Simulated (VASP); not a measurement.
A cell of HgSe (zinc blende) near equilibrium:

```yaml
crystal:
  lattice:
    - [0.00000, 3.07170, 3.07170]
    - [3.07170, 0.00000, 3.07170]
    - [3.07170, 3.07170, 0.00000]
  atoms:
    - { symbol: Hg, position: [0.00000, 0.00000, 0.00000] }
    - { symbol: Se, position: [0.25000, 0.25000, 0.25000] }
```

Computed with PBEsol GGA, VASP's PBE PAW potentials (set 64) (plane waves; VASP).

```
run               ΔE (meV/atom)    σxx    σyy    σzz  largest shear component, with its sign (GPa)
----------------  -------------  -----  -----  -----  --------------------------------------------
as it is                    0.0   0.04   0.04   0.04                                          0.00
after one change           32.4  -3.62  -3.62  -3.62                                          0.00
```
Stress is in GPa, positive when the cell is compressed.

Task: Name the change that produced these shifts.
A) isotropic strain of +4.0 %
B) isotropic strain of +3.0 %
C) uniaxial strain of +3.0 % along z
D) biaxial strain of -1.5 % in the xy plane

Result: B, isotropic strain of +3.0 %

The compound is HgSe in the zinc blende structure.
